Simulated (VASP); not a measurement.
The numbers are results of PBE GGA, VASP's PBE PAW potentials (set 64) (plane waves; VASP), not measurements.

Input for VASP

### INCAR
```
NELM  =  100   # most electronic steps
LASPH  =  .True.
ISIF  =  2   # forces and stress, cell fixed
EDIFF  =  1E-6   # SCF stop (eV)
LREAL  =  .False.   # projection in real space or not
IMIX  =  1
SYSTEM  =  Na2S
ALGO  =  Normal   # blocked Davidson
PREC  =  Accurate
ISMEAR  =  0   # Gaussian
AMIX  =  0.1
SIGMA  =  0.05
BMIX  =  1.0
LCHARG  =  .False.
LWAVE  =  .False.
ENCUT  =  400
GGA  =  PE   # PBE
```

KPOINTS:
```
Automatic mesh
0
Gamma
5 5 5
0 0 0
```

File POSCAR:
```
Na2S
1
    0.0000000000     3.3354000000     3.3354000000
    3.3354000000     0.0000000000     3.3354000000
    3.3354000000     3.3354000000     0.0000000000
Na S
2 1
Direct
  0.2500000000   0.2500000000   0.2500000000
  0.7500000000   0.7500000000   0.7500000000
  0.0000000000   0.0000000000   0.0000000000
```

POTCAR, in this order: Na_pv S (PBE.64 set). Program: vasp_std.

The resulting files:

OSZICAR:
```
       N       E                     dE             d eps       ncg     rms          rms(c)
DAV:   1     0.134454448421E+03    0.13445E+03   -0.94360E+03   280   0.124E+03
DAV:   2     0.469620833705E-01   -0.13441E+03   -0.13091E+03   298   0.336E+02
DAV:   3    -0.106076098235E+02   -0.10655E+02   -0.10610E+02   340   0.941E+01
DAV:   4    -0.108290873465E+02   -0.22148E+00   -0.22124E+00   334   0.141E+01
DAV:   5    -0.108329940425E+02   -0.39067E-02   -0.39064E-02   366   0.195E+00    0.364E+00
DAV:   6    -0.105326795570E+02    0.30031E+00   -0.11526E-01   338   0.170E+00    0.323E+00
DAV:   7    -0.103335133977E+02    0.19917E+00   -0.82766E-02   316   0.137E+00    0.300E+00
DAV:   8    -0.102023253408E+02    0.13119E+00   -0.52156E-02   320   0.106E+00    0.282E+00
DAV:   9    -0.101160666558E+02    0.86259E-01   -0.34921E-02   332   0.862E-01    0.267E+00
DAV:  10    -0.100594782847E+02    0.56588E-01   -0.22605E-02   328   0.685E-01    0.252E+00
DAV:  11    -0.100224318529E+02    0.37046E-01   -0.15036E-02   340   0.556E-01    0.238E+00
DAV:  12    -0.999823706924E+01    0.24195E-01   -0.96919E-03   328   0.445E-01    0.222E+00
DAV:  13    -0.998249721556E+01    0.15740E-01   -0.64698E-03   346   0.365E-01    0.206E+00
DAV:  14    -0.997232000556E+01    0.10177E-01   -0.41592E-03   334   0.293E-01    0.190E+00
DAV:  15    -0.996581007935E+01    0.65099E-02   -0.28203E-03   344   0.247E-01    0.174E+00
DAV:  16    -0.996171955621E+01    0.40905E-02   -0.18395E-03   326   0.203E-01    0.159E+00
DAV:  17    -0.995922755121E+01    0.24920E-02   -0.12692E-03   336   0.174E-01    0.144E+00
DAV:  18    -0.995779006653E+01    0.14375E-02   -0.84649E-04   298   0.146E-01    0.130E+00
DAV:  19    -0.995704714761E+01    0.74292E-03   -0.60529E-04   322   0.129E-01    0.117E+00
DAV:  20    -0.995675844022E+01    0.28871E-03   -0.41420E-04   292   0.110E-01    0.105E+00
DAV:  21    -0.995676283362E+01   -0.43934E-05   -0.30765E-04   316   0.984E-02    0.936E-01
DAV:  22    -0.995695269957E+01   -0.18987E-03   -0.22026E-04   286   0.863E-02    0.832E-01
DAV:  23    -0.995725510218E+01   -0.30240E-03   -0.17004E-04   310   0.780E-02    0.740E-01
DAV:  24    -0.995762137662E+01   -0.36627E-03   -0.12787E-04   298   0.695E-02    0.655E-01
DAV:  25    -0.995801842514E+01   -0.39705E-03   -0.10165E-04   304   0.633E-02    0.580E-01
DAV:  26    -0.995842454744E+01   -0.40612E-03   -0.80588E-05   298   0.573E-02    0.512E-01
DAV:  27    -0.995882525230E+01   -0.40070E-03   -0.65656E-05   298   0.523E-02    0.452E-01
DAV:  28    -0.995921135538E+01   -0.38610E-03   -0.54028E-05   298   0.478E-02    0.398E-01
DAV:  29    -0.995957718225E+01   -0.36583E-03   -0.45082E-05   298   0.438E-02    0.351E-01
DAV:  30    -0.995991953752E+01   -0.34236E-03   -0.37974E-05   298   0.402E-02    0.309E-01
DAV:  31    -0.996023691685E+01   -0.31738E-03   -0.32279E-05   298   0.370E-02    0.272E-01
DAV:  32    -0.996052897581E+01   -0.29206E-03   -0.27594E-05   292   0.341E-02    0.240E-01
DAV:  33    -0.996079614283E+01   -0.26717E-03   -0.23761E-05   304   0.314E-02    0.212E-01
DAV:  34    -0.996103936098E+01   -0.24322E-03   -0.20499E-05   292   0.289E-02    0.187E-01
DAV:  35    -0.996125987892E+01   -0.22052E-03   -0.17798E-05   298   0.267E-02    0.166E-01
DAV:  36    -0.996145914323E+01   -0.19926E-03   -0.15469E-05   298   0.246E-02    0.148E-01
DAV:  37    -0.996163867863E+01   -0.17954E-03   -0.13492E-05   298   0.228E-02    0.132E-01
DAV:  38    -0.996180003612E+01   -0.16136E-03   -0.11783E-05   292   0.210E-02    0.118E-01
DAV:  39    -0.996194474208E+01   -0.14471E-03   -0.10318E-05   298   0.195E-02    0.106E-01
DAV:  40    -0.996207427053E+01   -0.12953E-03   -0.90357E-06   292   0.180E-02    0.957E-02
DAV:  41    -0.996219001815E+01   -0.11575E-03   -0.79328E-06   298   0.167E-02    0.868E-02
DAV:  42    -0.996229329972E+01   -0.10328E-03   -0.69621E-06   292   0.154E-02    0.791E-02
DAV:  43    -0.996238533572E+01   -0.92036E-04   -0.61229E-06   298   0.143E-02    0.725E-02
DAV:  44    -0.996246725456E+01   -0.81919E-04   -0.53816E-06   292   0.132E-02    0.667E-02
DAV:  45    -0.996254009057E+01   -0.72836E-04   -0.47385E-06   298   0.123E-02    0.616E-02
DAV:  46    -0.996260479016E+01   -0.64700E-04   -0.41691E-06   292   0.114E-02    0.571E-02
DAV:  47    -0.996266221190E+01   -0.57422E-04   -0.36738E-06   298   0.106E-02    0.531E-02
DAV:  48    -0.996271313511E+01   -0.50923E-04   -0.32345E-06   292   0.979E-03    0.495E-02
DAV:  49    -0.996275826300E+01   -0.45128E-04   -0.28517E-06   298   0.909E-03    0.463E-02
DAV:  50    -0.996279822946E+01   -0.39966E-04   -0.25119E-06   292   0.844E-03    0.433E-02
DAV:  51    -0.996283360367E+01   -0.35374E-04   -0.22151E-06   290   0.784E-03    0.406E-02
DAV:  52    -0.996286489676E+01   -0.31293E-04   -0.19524E-06   284   0.729E-03    0.381E-02
DAV:  53    -0.996289256552E+01   -0.27669E-04   -0.17221E-06   290   0.677E-03    0.358E-02
DAV:  54    -0.996291701867E+01   -0.24453E-04   -0.15160E-06   276   0.630E-03    0.336E-02
DAV:  55    -0.996293862080E+01   -0.21602E-04   -0.13413E-06   282   0.591E-03    0.316E-02
DAV:  56    -0.996295769745E+01   -0.19077E-04   -0.11800E-06   276   0.548E-03    0.297E-02
DAV:  57    -0.996297453758E+01   -0.16840E-04   -0.10403E-06   274   0.510E-03    0.279E-02
DAV:  58    -0.996298939839E+01   -0.14861E-04   -0.91833E-07   268   0.476E-03    0.262E-02
DAV:  59    -0.996300250861E+01   -0.13110E-04   -0.80735E-07   266   0.444E-03    0.246E-02
DAV:  60    -0.996301407085E+01   -0.11562E-04   -0.71696E-07   260   0.419E-03    0.231E-02
DAV:  61    -0.996302426596E+01   -0.10195E-04   -0.62956E-07   266   0.389E-03    0.217E-02
DAV:  62    -0.996303325269E+01   -0.89867E-05   -0.55108E-07   236   0.362E-03    0.203E-02
DAV:  63    -0.996304117226E+01   -0.79196E-05   -0.49439E-07   226   0.348E-03    0.190E-02
DAV:  64    -0.996304815075E+01   -0.69785E-05   -0.43526E-07   212   0.324E-03    0.178E-02
DAV:  65    -0.996305429903E+01   -0.61483E-05   -0.38260E-07   218   0.302E-03    0.167E-02
DAV:  66    -0.996305971418E+01   -0.54152E-05   -0.33610E-07   212   0.282E-03    0.156E-02
DAV:  67    -0.996306448294E+01   -0.47688E-05   -0.29639E-07   218   0.264E-03    0.146E-02
DAV:  68    -0.996306868179E+01   -0.41989E-05   -0.26118E-07   212   0.247E-03    0.137E-02
DAV:  69    -0.996307237817E+01   -0.36964E-05   -0.23041E-07   218   0.232E-03    0.128E-02
DAV:  70    -0.996307563166E+01   -0.32535E-05   -0.20293E-07   212   0.217E-03    0.120E-02
DAV:  71    -0.996307849501E+01   -0.28634E-05   -0.17901E-07   218   0.203E-03    0.112E-02
DAV:  72    -0.996308101471E+01   -0.25197E-05   -0.15757E-07   212   0.190E-03    0.105E-02
DAV:  73    -0.996308323161E+01   -0.22169E-05   -0.13895E-07   212   0.178E-03    0.979E-03
DAV:  74    -0.996308518189E+01   -0.19503E-05   -0.12234E-07   212   0.166E-03    0.915E-03
DAV:  75    -0.996308689741E+01   -0.17155E-05   -0.10783E-07   212   0.156E-03    0.854E-03
DAV:  76    -0.996308840625E+01   -0.15088E-05   -0.94945E-08   212   0.145E-03    0.797E-03
DAV:  77    -0.996308973325E+01   -0.13270E-05   -0.83666E-08   212   0.136E-03    0.743E-03
DAV:  78    -0.996309090005E+01   -0.11668E-05   -0.73587E-08   206   0.127E-03    0.693E-03
DAV:  79    -0.996309192594E+01   -0.10259E-05   -0.65050E-08   206   0.119E-03    0.646E-03
DAV:  80    -0.996309282791E+01   -0.90197E-06   -0.56986E-08   182   0.111E-03
   1 F= -.99630928E+01 E0= -.99630928E+01  d E =-.302030E-16
```

File OUTCAR:
```
------------------------ aborting loop because EDIFF is reached ----------------------------------------
  FORCE on cell =-STRESS in cart. coord.  units (eV):
  Direction    XX          YY          ZZ          XY          YZ          ZX
  --------------------------------------------------------------------------------------
  Total       -0.6182540     -0.6182540     -0.6182540     -0.0000000      0.0000000      0.0000000
  in kB      -13.3476166    -13.3476166    -13.3476166     -0.0000000      0.0000000      0.0000000
  external PRESSURE =     -13.3476166 kB  Pullay stress =       0.0000000 kB
  volume of cell :       74.21
      direct lattice vectors                 reciprocal lattice vectors
     0.000000000  3.335400000  3.335400000    -0.149907058  0.149907058  0.149907058
     3.335400000  0.000000000  3.335400000     0.149907058 -0.149907058  0.149907058
     3.335400000  3.335400000  0.000000000     0.149907058  0.149907058 -0.149907058
 POSITION                                       TOTAL-FORCE (eV/Angst)
 -----------------------------------------------------------------------------------
      1.66770      1.66770      1.66770        -0.000000     -0.000000     -0.000000
      5.00310      5.00310      5.00310         0.000000      0.000000      0.000000
      0.00000      0.00000      0.00000         0.000000      0.000000      0.000000
 -----------------------------------------------------------------------------------
    total drift:                               -0.000000     -0.000000      0.000000
  FREE ENERGIE OF THE ION-ELECTRON SYSTEM (eV)
  ---------------------------------------------------
  free  energy   TOTEN  =        -9.9630928279 eV

  energy  without entropy=       -9.9630928279  energy(sigma->0) =       -9.96309283
```
(Selected blocks of OUTCAR.)

The compound is Na2S in the antifluorite structure. The cell was not relaxed at this level. The run is one of a series of settings (AMIX = 0.1, BMIX = 1.0, IMIX = 1 against the base run), some of them coarse on purpose.
